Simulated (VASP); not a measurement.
# VAs (Pm-3m) in VASP: a series of runs, part 2 of 2

VASP 6.6.1. The steps go on from the part before.

## (3) Single point, PBE, collinear spin, ferromagnetic start

INCAR reads:

```
PREC = Accurate ; ENCUT = 500
EDIFF = 1E-6 ; ISMEAR = -1
SIGMA = 0.05 ; LREAL = F
LASPH = T ; NELM = 200
ALGO = Normal ; ISIF = 2
LWAVE = F ; LCHARG = F
ISPIN = 2 ; MAGMOM = 3 0
LORBIT = 11 ; NUPDOWN = 3.0
LMAXMIX = 4 ; GGA = PE
NBANDS = 20 ; GGA_COMPAT = F
```

KPOINTS reads:

```
Automatic mesh
0
Gamma
  7 7 7
```

POSCAR reads:

```
VAs
1.0
    3.0681100000      0.0000000000      0.0000000000
    0.0000000000      3.0681100000      0.0000000000
    0.0000000000      0.0000000000      3.0681100000
V As
1 1
Direct
    0.0000000000      0.0000000000      0.0000000000
    0.5000000000      0.5000000000      0.5000000000
```

Potentials or basis: VASP PAW PBE potentials, release 64 (V_sv, As).

On the command line:

```sh
$ cat potpaw_PBE.64/V_sv/POTCAR potpaw_PBE.64/As/POTCAR > POTCAR
$ mpirun -np 1 vasp_std > vasp.out
```

OUTCAR:

```text
PREC = Accurate
   ENCUT = 500
   EDIFF = 1E-6
   ISMEAR = -1
   LREAL = F
   LASPH = T
   NELM = 200
   ISIF = 2
   ISPIN = 2
   LORBIT = 11
   NUPDOWN = 3.0
   GGA = PE

 ion  position               nearest neighbor table
   1  0.000  0.000  0.000-   2 2.66   2 2.66   2 2.66   2 2.66   2 2.66   2 2.66   2 2.66   2 2.66

   2  0.500  0.500  0.500-   1 2.66   1 2.66   1 2.66   1 2.66   1 2.66   1 2.66   1 2.66   1 2.66

  LATTYP: Found a simple cubic cell.
 ALAT       =     3.0681100000

  Lattice vectors:

 A1 = (   3.0681100000,   0.0000000000,   0.0000000000)
 A2 = (   0.0000000000,   3.0681100000,   0.0000000000)
 A3 = (   0.0000000000,   0.0000000000,   3.0681100000)

Analysis of symmetry for initial positions (statically):
=====================================================================
 Subroutine PRICEL returns:
 Original cell was already a primitive cell.

[... 652 lines left out ...]
      1     -52.7717      1.00000
      2     -26.6284      1.00000
      3     -26.6284      1.00000
      4     -26.6284      1.00000
      5      -4.4929      1.00000
      6       8.8759      0.99917
[... 449 lines left out ...]
     19      31.7073      0.00000
     20      34.5463      0.00000

------------------------ aborting loop because EDIFF is reached ----------------------------------------

  FORCE on cell =-STRESS in cart. coord.  units (eV):
  Direction    XX          YY          ZZ          XY          YZ          ZX
  --------------------------------------------------------------------------------------
  -------------------------------------------------------------------------------------
  Total        3.1990383      3.1990383      3.1990383      0.0000000      0.0000000      0.0000000
  in kB      177.4668512    177.4668512    177.4668512      0.0000000      0.0000000      0.0000000
  external PRESSURE =     177.4668512 kB  Pullay stress =       0.0000000 kB

 VOLUME and BASIS-vectors are now :
 -----------------------------------------------------------------------------
  energy-cutoff  :      500.00
  volume of cell :       28.88
      direct lattice vectors                 reciprocal lattice vectors
     3.068110000  0.000000000  0.000000000     0.325933555  0.000000000  0.000000000
     0.000000000  3.068110000  0.000000000     0.000000000  0.325933555  0.000000000
     0.000000000  0.000000000  3.068110000     0.000000000  0.000000000  0.325933555

 POSITION                                       TOTAL-FORCE (eV/Angst)
 -----------------------------------------------------------------------------------
      0.00000      0.00000      0.00000         0.000000      0.000000      0.000000
      1.53405      1.53405      1.53405         0.000000      0.000000      0.000000
 -----------------------------------------------------------------------------------
    total drift:                                0.000000      0.000000      0.000000

  FREE ENERGIE OF THE ION-ELECTRON SYSTEM (eV)
  ---------------------------------------------------
  free  energy   TOTEN  =       -13.2623214326 eV

  energy  without entropy=      -13.2476410056  energy(sigma->0) =      -13.25498122

 total charge

# of ion       s       p       d       tot
------------------------------------------
    1        2.212   6.171   3.188  11.571
    2        1.254   1.515   0.086   2.856
--------------------------------------------------
tot          3.467   7.686   3.274  14.427

 magnetization (x)

# of ion       s       p       d       tot
------------------------------------------
    1        0.038   0.058   2.310   2.405
    2        0.012   0.030   0.042   0.084
--------------------------------------------------
tot          0.050   0.088   2.352   2.489
```

stdout:

```text
POSCAR found type information on POSCAR V As
 POSCAR found :  2 types and       2 ions
 scaLAPACK will be used
 LDA part: xc-table for (Slater+PW92), standard interpolation
 POSCAR, INCAR and KPOINTS ok, starting setup
 FFT: planning ... GRIDC
 FFT: planning ... GRID_SOFT
 FFT: planning ... GRID
 WAVECAR not read
 entering main loop
```

It took 20 s on 1 thread of Intel Xeon (Emerald Rapids), shared host; peak memory 0.15 GiB.

Results:

```yaml
Free_energy: -13.2623 eV
Pressure: 17.7 GPa
Net_moment: 3.00 μB per cell
Site_moments: V +2.40; As +0.08 μB
Valence_electrons_inside_the_program's_atomic_spheres: V 11.57; As 2.86
```

Caveat: the cell stands under pressure; the total moment is fixed, so each spin has its own Fermi level and the state may be an excited one.

## (4) Single point, PBE

INCAR reads:

```
ALGO = Normal
EDIFF = 1E-6
ENCUT = 500
GGA = PE
GGA_COMPAT = F
ISIF = 2
ISMEAR = -1
LASPH = T
LCHARG = F
LREAL = F
LWAVE = F
NBANDS = 16
NELM = 120
PREC = Accurate
SIGMA = 0.05
```

KPOINTS reads:

```
k-points
0
Gamma
  9 9 9
```

POSCAR is that of step 3.

On the command line:

```sh
$ cat potpaw_PBE.64/V_sv/POTCAR potpaw_PBE.64/As/POTCAR > POTCAR
$ mpirun -np 1 vasp_std > vasp.out
```

Run time: 15 s. Hardware: 1 thread of Intel Xeon 8481C, shared host; peak memory 0.14 GiB.

The run converged. Its results:

```yaml
Free_energy: -14.0631 eV
Pressure: 0.3 GPa
Band_gap_on_the_k_mesh: zero (bands 9 and 10 overlap by 1.68 eV)
```

Levels at points of the mesh, in eV from the Fermi level:
```tsv
k point	band 7	band 8	band 9	band 10	band 11	band 12
(0.00, 0.00, 0.00)	-2.06	0.73	0.73	0.73	0.90	0.90
```

## (5) Summary

| spin | fixed moment (μB) | k mesh | pressure (GPa) | moment (μB) |
| --- | --- | --- | --- | --- |
| collinear, zero start | 0.0 | 7 × 7 × 7 | 0.5 | 0.00 |
| collinear, ferromagnetic start | 3.0 | 7 × 7 × 7 | 17.7 | 3.00 |
| off | - | 9 × 9 × 9 | 0.3 | - |

Alike in all rows: task single point; level PBE; potentials or basis VASP PAW PBE potentials, release 64 (V_sv, As); cell as given; cutoff (eV) 500; smearing fermi-dirac 0.05 eV.

Caveats: the total moment is fixed, so each spin has its own Fermi level (at least some runs); the cell stands under pressure (at least some runs); the total moment is fixed, so each spin has its own Fermi level and the state may be an excited one (at least some runs).

Total energies depend on the potentials used, so only differences within one code and one set of settings carry meaning.
